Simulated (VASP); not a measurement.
# A slab model of MgSe (001), 3 units, part 2 of 3

Wanted: how MgSe (001), 3 units relaxes, and what it costs to take an electron out.

VASP 6.6.1; PBE; plane waves and PAW (Mg, Se).

So far. Step 2 (Relaxing the slab): The run ended after 4 ionic steps, 0.118 eV below its first step, once the forces on the free atoms met EDIFFG = -0.03.

## Step 3: Potential and states of the slab

A static run writes the electrostatic potential without exchange and correlation (LVHAR), which is flat in the vacuum and gives the level to count from. The dipole correction cancels the field that unlike faces would set up across the vacuum.

Contents of INCAR:

```
SYSTEM = MgSe
PREC = Normal
ENCUT = 300
EDIFF = 1E-06
NELM = 120
ISMEAR = 0
SIGMA = 0.05
LREAL = .FALSE.
ALGO = Fast
GGA = PE
NBANDS = 28
LORBIT = 11
LWAVE = .FALSE.
LCHARG = .TRUE.
IDIPOL = 3
LDIPOL = .TRUE.
DIPOL = 0.5 0.5 0.5
LVHAR = .TRUE.
LVACPOTAV = .TRUE.
LELF = .TRUE.
NEDOS = 1500
```

Contents of POSCAR:

```
MgSe
1.0
    3.8608030300      0.0000000000      0.0000000000
    0.0000000000      3.8608030300      0.0000000000
    0.0000000000      0.0000000000     23.4600000000
Mg Se
3 3
Direct
    0.5000000000      0.5000000000      0.3879121663
    0.0000000000      0.0000000000      0.5000000000
    0.5000000000      0.5000000000      0.6120878337
    0.0000000000      0.0000000000      0.3789018208
    0.5000000000      0.5000000000      0.5000000000
    0.0000000000      0.0000000000      0.6210981792
```

Contents of KPOINTS:

```
Automatic mesh
0
Gamma
8 8 1
0 0 0
```

Contents of KPOINTS_OPT:

```
Line mode
14
Line-mode
Reciprocal
  0.50000000   0.50000000   0.00000000 M
  0.00000000   0.00000000   0.00000000 GAMMA

  0.00000000   0.00000000   0.00000000 GAMMA
  0.00000000   0.50000000   0.00000000 X

  0.00000000   0.50000000   0.00000000 X
  0.50000000   0.50000000   0.00000000 M
```

Potentials, in the order of the species: Mg and Se (PBE family, release 64).

On the command line:

```sh
$ mpirun -np 2 vasp_std
```

The log of the run:

```text
[banner, memory and clock lines left out]
running    2 mpi-ranks, on    1 nodes
 distrk:  each k-point on    2 cores,    1 groups
 distr:  one band on    1 cores,    2 groups

 POSCAR found type information on POSCAR MgSe
 POSCAR found :  2 types and       6 ions
 LDA part: xc-table for (Slater+PW92), standard interpolation
 POSCAR, INCAR and KPOINTS ok, starting setup
 FFT: planning ... GRIDC
 FFT: planning ... GRID_SOFT
 FFT: planning ... GRID
 WAVECAR not read
 entering main loop
       N       E                     dE             d eps       ncg     rms          rms(c)
DAV:   1     0.102309792134E+03    0.10231E+03   -0.55464E+03   840   0.397E+02
DAV:   2    -0.794550356612E+01   -0.11026E+03   -0.10431E+03  1172   0.101E+02
DAV:   3    -0.227356843661E+02   -0.14790E+02   -0.14674E+02  1068   0.385E+01
DAV:   4    -0.230959091858E+02   -0.36022E+00   -0.35995E+00  1056   0.740E+00
DAV:   5    -0.231010400622E+02   -0.51309E-02   -0.51306E-02  1064   0.853E-01    0.529E+00
RMM:   6    -0.220497496745E+02    0.10513E+01   -0.10368E+00   942   0.271E+00    0.329E+00
RMM:   7    -0.218705894161E+02    0.17916E+00   -0.81875E-01  1027   0.247E+00    0.153E+00
RMM:   8    -0.218659498227E+02    0.46396E-02   -0.52983E-02  1039   0.806E-01    0.308E-01
RMM:   9    -0.218641758157E+02    0.17740E-02   -0.74587E-03  1125   0.297E-01    0.131E-01
RMM:  10    -0.218643729615E+02   -0.19715E-03   -0.19873E-03  1073   0.158E-01    0.578E-02
RMM:  11    -0.218644034960E+02   -0.30534E-04   -0.34046E-04  1093   0.731E-02    0.545E-02
RMM:  12    -0.218646241016E+02   -0.22061E-03   -0.38242E-04  1114   0.536E-02    0.549E-02
RMM:  13    -0.218646800407E+02   -0.55939E-04   -0.42875E-05  1120   0.232E-02    0.423E-02
RMM:  14    -0.218649726808E+02   -0.29264E-03   -0.42282E-05  1152   0.200E-02    0.532E-03
RMM:  15    -0.218650558305E+02   -0.83150E-04   -0.86639E-06  1129   0.865E-03    0.560E-03
RMM:  16    -0.218651232752E+02   -0.67445E-04   -0.57926E-06  1101   0.595E-03    0.206E-03
RMM:  17    -0.218651327778E+02   -0.95026E-05   -0.70310E-07   995   0.218E-03    0.157E-03
RMM:  18    -0.218651418397E+02   -0.90619E-05   -0.72348E-07  1018   0.188E-03    0.920E-04
RMM:  19    -0.218651443931E+02   -0.25534E-05   -0.94323E-08   827   0.785E-04    0.836E-04
RMM:  20    -0.218651502005E+02   -0.58074E-05   -0.16342E-07   954   0.109E-03    0.573E-04
RMM:  21    -0.218651510393E+02   -0.83883E-06   -0.56100E-09   746   0.476E-04
|                                                                             |
|           W    W    AA    RRRRR   N    N  II  N    N   GGGG   !!!           |
|           W    W   A  A   R    R  NN   N  II  NN   N  G    G  !!!           |
|           W    W  A    A  R    R  N N  N  II  N N  N  G       !!!           |
|           W WW W  AAAAAA  RRRRR   N  N N  II  N  N N  G  GGG   !            |
|           WW  WW  A    A  R   R   N   NN  II  N   NN  G    G                |
|           W    W  A    A  R    R  N    N  II  N    N   GGGG   !!!           |
|                                                                             |
|     Did not find any points to average over, which means that no vacuum     |
|     field-free region was found. Please increase the size of  your cell     |
|     in the dimension of the dipole correction to obtain accurate            |
|     workfunction values.                                                    |
|                                                                             |

   1 F= -.21865151E+02 E0= -.21865151E+02  d E =-.395665E-11
 Start KPOINTS_OPT (optional k-point list driver)
k-point batch [1-15\42]
       N       E                     dE             ncg
DAV:   1    -0.633384839029E+03   -0.52913E+04      840
DAV:   2    -0.218259688637E+04   -0.15492E+04     1144
DAV:   3    -0.238632897037E+04   -0.20373E+03     1084
DAV:   4    -0.239111237482E+04   -0.47834E+01     1076
DAV:   5    -0.239118158230E+04   -0.69207E-01     1144
DAV:   6    -0.239118290807E+04   -0.13258E-02     1108
DAV:   7    -0.239118295205E+04   -0.43978E-04     1136
DAV:   8    -0.239118295375E+04   -0.16956E-05      940
DAV:   9    -0.239118295386E+04   -0.11410E-06      672
[...]
k-point batch [31-42\42]
       N       E                     dE             ncg
DAV:   1     0.783105462418E+03   -0.74795E+04      672
DAV:   2    -0.463163362007E+03   -0.12463E+04      940
DAV:   3    -0.616492523744E+03   -0.15333E+03      868
DAV:   4    -0.620162732895E+03   -0.36702E+01      912
DAV:   5    -0.620215111036E+03   -0.52378E-01      880
DAV:   6    -0.620216155209E+03   -0.10442E-02      912
DAV:   7    -0.620216187950E+03   -0.32741E-04      896
DAV:   8    -0.620216189263E+03   -0.13134E-05      776
DAV:   9    -0.620216189377E+03   -0.11403E-06      620
```

Run time: 25 s. Hardware: 2 MPI ranks of Intel Xeon 6975P-C (Granite Rapids), shared host; peak memory 0.33 GiB; 47 s of CPU time.

OUTCAR, selected parts (step 3):

```text
The static configuration has the point symmetry D_4h.

 Found     15 irreducible k-points:

   k-points           NKPTS =     15   k-points in BZ     NKDIM =     15   number of bands    NBANDS=     28

   NELECT =      24.0000    total number of electrons

 E-fermi :  -2.2301

 k-point     1 :       0.0000    0.0000    0.0000
  band No.  band energies     occupation
    ...
      8      -3.0403      2.00000
      9      -2.9538      2.00000
     10      -2.9538      2.00000
     11      -2.5100      2.00000
     12      -2.5100      2.00000
     13      -0.2220      0.00000
     14       0.4892      0.00000
     15       0.8226      0.00000
     16       2.0700      0.00000
     17       2.4340      0.00000
    ...

 k-point     2 :       0.1250    0.0000    0.0000
  band No.  band energies     occupation
    ...
      8      -3.6715      2.00000
      9      -3.1485      2.00000
     10      -2.8949      2.00000
     11      -2.6761      2.00000
     12      -2.4885      2.00000
     13       0.4290      0.00000
     14       0.9260      0.00000
     15       1.0603      0.00000
     16       2.6009      0.00000
     17       2.6572      0.00000
    ...

  Total       -1.5813130     -1.5813130      0.1097521      0.0000000      0.0000000      0.0000000
  in kB       -7.2451122     -7.2451122      0.5028520      0.0000000      0.0000000      0.0000000
  external PRESSURE =      -4.6624575 kB  Pullay stress =       0.0000000 kB

 POSITION                                       TOTAL-FORCE (eV/Angst)
 -----------------------------------------------------------------------------------
      1.93040      1.93040      9.10042         0.000000     -0.000000     -0.015581
      0.00000      0.00000     11.73000         0.000000      0.000000      0.000000
      1.93040      1.93040     14.35958        -0.000000     -0.000000      0.015581
      0.00000      0.00000      8.88904        -0.000000      0.000000     -0.007845
      1.93040      1.93040     11.73000         0.000000      0.000000      0.000000
      0.00000      0.00000     14.57096         0.000000      0.000000      0.007845
 -----------------------------------------------------------------------------------
    total drift:                                0.000000     -0.000000      0.000000

  FREE ENERGIE OF THE ION-ELECTRON SYSTEM (eV)
  ---------------------------------------------------
  free  energy   TOTEN  =       -21.8651510393 eV

  energy  without entropy=      -21.8651510393  energy(sigma->0) =      -21.86515104

 vacuum level on the upper side and lower side of the slab         2.947         2.947

 total charge
# of ion       s       p       d       tot
------------------------------------------
    1        0.145   0.112   0.029   0.286
    2        0.142   0.118   0.031   0.291
    3        0.145   0.112   0.029   0.286
    4        1.437   2.448   0.008   3.893
    5        1.434   2.517   0.013   3.964
    6        1.437   2.448   0.008   3.893
--------------------------------------------------
tot          4.739   7.755   0.120  12.613

[... 7 parts as in an earlier step ...]

[... 6 further parts left out ...]
```

This step gave:

| Property | Result |
| --- | --- |
| electronic cycles | 21 |
| Fermi energy | -2.230 eV |
| least gap on mesh and path | 1.850 eV |
| least direct gap on mesh and path | 2.288 eV |
| vacuum levels | 2.947, 2.947 eV |
| ionisation potentials of the upper and lower face | 5.398, 5.398 eV |
| electron affinities of the upper and lower face | 3.548, 3.548 eV |

Electronic bands along the path, in eV, zero at the valence-band top; v1 is the highest filled band, c1 the lowest empty one:

| point | v4 | v3 | v2 | v1 | c1 | c2 | c3 | c4 |
| --- | --- | --- | --- | --- | --- | --- | --- | --- |
| M | -2.04 | -2.04 | -1.16 | -0.60 | 1.85 | 2.77 | 3.30 | 4.83 |
| 0.54 of the way | -1.73 | -1.12 | -0.48 | -0.32 | 4.26 | 4.58 | 4.96 | 5.54 |
| Γ | -0.50 | -0.50 | -0.06 | -0.06 | 2.23 | 2.94 | 3.27 | 4.52 |
| 0.46 of the way | -0.81 | -0.32 | -0.29 | -0.01 | 3.59 | 3.70 | 4.03 | 5.27 |
| X | -0.56 | -0.36 | -0.07 | -0.05 | 3.97 | 4.51 | 4.93 | 5.33 |
| 0.46 of the way | -1.54 | -1.47 | -0.99 | -0.40 | 3.61 | 3.70 | 4.19 | 4.95 |
| M | -2.04 | -2.04 | -1.16 | -0.60 | 1.85 | 2.77 | 3.30 | 4.83 |

Of the projections kept (Mg, Se), the largest for each band there; the rest of the weight can lie on other orbitals:

| point | v4 | v3 | v2 | v1 | c1 | c2 | c3 | c4 |
| --- | --- | --- | --- | --- | --- | --- | --- | --- |
| M | Se 0.92 | Se 0.92 | Se 0.83 | Se 0.96 | Mg 0.81 | Mg 0.66 | Se 0.52 | Se 0.70 |
| Γ | Se 0.94 | Se 0.94 | Se 0.96 | Se 0.96 | Mg 0.54 | Mg 0.60 | Se 0.62 | Se 0.65 |
| X | Se 0.97 | Se 0.98 | Se 0.97 | Se 0.97 | Se 0.57 | Se 0.71 | Se 0.63 | Se 0.54 |
| M | Se 0.92 | Se 0.92 | Se 0.83 | Se 0.96 | Mg 0.81 | Mg 0.66 | Se 0.52 | Se 0.70 |

The density of states has structure finer than the step of the table below, so its rows give means over 1 eV, whole bins alone (the curve runs from -12.0 to 9.84 eV). Peaks (eV: height): total -11.2: 12.2, 5.1: 11.9, 6.9: 12.3, 8.3: 14.2; Mg s 3.5: 0.901, 3.7: 0.686, 4.3: 0.759, 5.1: 0.763; Mg p 5.5: 0.613, 6.9: 0.758, 7.6: 0.898, 8.3: 0.952; Se s -11.9: 2.60, -11.8: 2.84, -11.6: 2.58, -11.2: 8.55; Se p -1.9: 3.16, -0.7: 5.03, -0.4: 5.08, 0.0: 3.04.

The density of states by energy, zero at the valence-band top; means over each step; values in states/eV/cell:

| energy (eV) | total | Mg s | Mg p | Se s | Se p | Se d |
| --- | --- | --- | --- | --- | --- | --- |
| -11 | 3.79 | 0.00987 | 0.0149 | 2.67 | 0.00350 | 3.8e-4 |
| -10 | 0 | 0 | 0 | 0 | 0 | 0 |
| -9 | 0 | 0 | 0 | 0 | 0 | 0 |
| -8 | 0 | 0 | 0 | 0 | 0 | 0 |
| -7 | 0 | 0 | 0 | 0 | 0 | 0 |
| -6 | 0 | 0 | 0 | 0 | 0 | 0 |
| -5 | 0 | 0 | 0 | 0 | 0 | 0 |
| -4 | 2.71 | 0.158 | 0.0352 | 0.0361 | 0.839 | 0.00282 |
| -3 | 2.51 | 0.112 | 0.0461 | 0.0453 | 0.822 | 0.00359 |
| -2 | 4.30 | 0.0876 | 0.105 | 0.0374 | 1.68 | 0.00954 |
| -1 | 5.53 | 0.0387 | 0.100 | 0.0302 | 2.53 | 0.0113 |
| 0 | 2.92 | 0.00304 | 0.0304 | 0.00311 | 1.53 | 0.00219 |
| 1 | 0 | 0 | 0 | 0 | 0 | 0 |
| 2 | 0.185 | 0.0453 | 0.00186 | 0.00737 | 0.00348 | 0.00776 |
| 3 | 1.10 | 0.195 | 0.0298 | 0.0428 | 0.0837 | 0.0427 |
| 4 | 3.57 | 0.355 | 0.148 | 0.145 | 0.273 | 0.127 |
| 5 | 4.34 | 0.254 | 0.177 | 0.130 | 0.302 | 0.212 |
| 6 | 4.53 | 0.104 | 0.208 | 0.0776 | 0.264 | 0.226 |
| 7 | 6.41 | 0.0904 | 0.339 | 0.0538 | 0.359 | 0.360 |
| 8 | 7.61 | 0.0687 | 0.405 | 0.0677 | 0.542 | 0.437 |
| 9 | 3.46 | 0.0568 | 0.150 | 0.0171 | 0.372 | 0.173 |

Zero at the Fermi level. Planar average of the electrostatic potential against height:

| height (Å) | planar average of the electrostatic potential (eV) |
| --- | --- |
| 0 | 5.18 |
| 1 | 5.18 |
| 2 | 5.18 |
| 3 | 5.18 |
| 4 | 5.18 |
| 5 | 5.18 |
| 6 | 5.16 |
| 7 | 4.93 |
| 8 | 1.47 |
| 9 | -9.57 |
| 10 | 1.57 |
| 11 | -2.04 |
| 12 | -8.98 |
| 13 | 2.69 |
| 14 | -5.90 |
| 15 | -6.04 |
| 16 | 4.31 |
| 17 | 5.12 |
| 18 | 5.17 |
| 19 | 5.18 |
| 20 | 5.18 |
| 21 | 5.18 |
| 22 | 5.18 |
| 23 | 5.18 |

Density of states in the PAW spheres, an atom over height of the layer and energy from the Fermi level.

Ten even steps from '0' (0.00 states/eV) to '9' (1.58 states/eV), each cell a mean:
```
00000
00000
50105
90309
40104
40204
30203
30103
10001
00000
20202
10301
00100
00000
00000
00000
00000
00000
00000
00000
00000
00000
```
Columns: height of the layer (Å) from 8.9 to 14.6 (not evenly spaced); rows upwards: energy from the Fermi level (eV) from -7.9 to 0.5.

Electrostatic potential energy in the ca plane at fractional y = 0.000, with atoms of Mg and Se within 0.2 Å of it. With pseudopotentials it is smooth inside the atoms' cores, unlike the true potential.

Ten even steps from '0' (-45 eV) to '9' (3 eV), each cell a mean:
```
99999999999999999997111058875335788501017999
99999999999999999998511489986556899841158999
99999999999999999999988899998888999988899999
99999999999999999999999999999999999999999999
99999999999999999999999999999999999999999999
99999999999999999999999999999999999999999999
99999999999999999999999999999889999999999999
99999999999999999999855789987777899875589999
99999999999999999998200179975445799610038999
99999999999999999996024048874334788404206999
```
Columns run along c (16.0 Å, from fractional 0.04 to 0.72 of the cell; values clipped at the 3rd and 97th percentile), rows up along a (3.9 Å). Atoms in or near the plane, at fractional coordinates: Mg at (0.50, 0.00), Se at (0.38, 0.00), Se at (0.62, 0.00).

Valence density in the ca plane at fractional y = 0.000, with atoms of Mg and Se within 0.2 Å of it. It is the smooth field of the valence electrons, not physical close to the nuclei.

Ten even steps from '0' (-0.02 e/Å³) to '9' (0.80 e/Å³), each cell a mean:
```
00000000000000000026954984210000124894596200
00000000000000000014899852110000112589974100
00000000000000000012355421101111011245532100
00000000000000000001122110001111000112211000
00000000000000000000111100001111000011100000
00000000000000000000111110001111000111110000
00000000000000000001233211001111001123321000
00000000000000000013588632110000112468852100
00000000000000000025998973110000113798995200
00000000000000000127920884210000124980296200
```
Columns run along c (16.0 Å, from fractional 0.04 to 0.72 of the cell), rows up along a (3.9 Å). Atoms in or near the plane, at fractional coordinates: Mg at (0.50, 0.00), Se at (0.38, 0.00), Se at (0.62, 0.00).

ELF in the ca plane at fractional y = 0.000, with atoms of Mg and Se within 0.2 Å of it. It is the smooth field of the valence electrons, not physical close to the nuclei.

Values, 6 rows by 16 columns, each cell a mean:
```
0.00 0.00 0.00 0.00 0.06 0.21 0.61 0.83 0.77 0.67 0.09 0.13 0.73 0.76 0.83 0.55
0.00 0.00 0.00 0.00 0.04 0.06 0.37 0.72 0.71 0.30 0.11 0.10 0.36 0.73 0.70 0.32
0.00 0.00 0.00 0.00 0.01 0.01 0.06 0.21 0.21 0.06 0.10 0.09 0.07 0.23 0.19 0.05
0.00 0.00 0.00 0.00 0.02 0.02 0.14 0.40 0.40 0.11 0.10 0.10 0.14 0.42 0.38 0.12
0.00 0.00 0.00 0.00 0.02 0.10 0.49 0.81 0.80 0.45 0.09 0.10 0.52 0.81 0.80 0.43
0.00 0.00 0.00 0.00 0.00 0.29 0.65 0.79 0.70 0.75 0.11 0.17 0.79 0.67 0.82 0.59
```
Columns run along c (16.0 Å, from fractional 0.04 to 0.72 of the cell), rows up along a (3.9 Å). Atoms in or near the plane, at fractional coordinates: Mg at (0.50, 0.00), Se at (0.38, 0.00), Se at (0.62, 0.00).

The density of states holds every band computed, so its fall toward the upper end of the range is no gap.

The map of layer states is cut here 0.5 eV above the Fermi level, so it leaves out the states above that.

The vacuum level lies 5.40 eV above the highest filled level at the upper face; both faces agree, as the slab has next to no dipole.

The program found no field-free point at its default tolerance, but its printed level agrees with the flat part of the planar average.

[end of part 2 of 3]

[Lines on the potential files, build, host, timing and source positions are cut from VASP's logs without a mark.]

[Logs are printed without paths, hosts, clocks, repeated set-up lines and the standing remarks that a program may print on its own settings, such as how far it seeks lower states.]

[Hosts, paths, dates, database ids (printed as entryN), source tags and the programs' standing remarks are cut or masked in the printed files.]

[In band tables of VASP the shares of atoms and orbitals are scaled to a sum of 1 inside the atoms' spheres.]

[Runs that stopped without an error message from VASP are left out.]
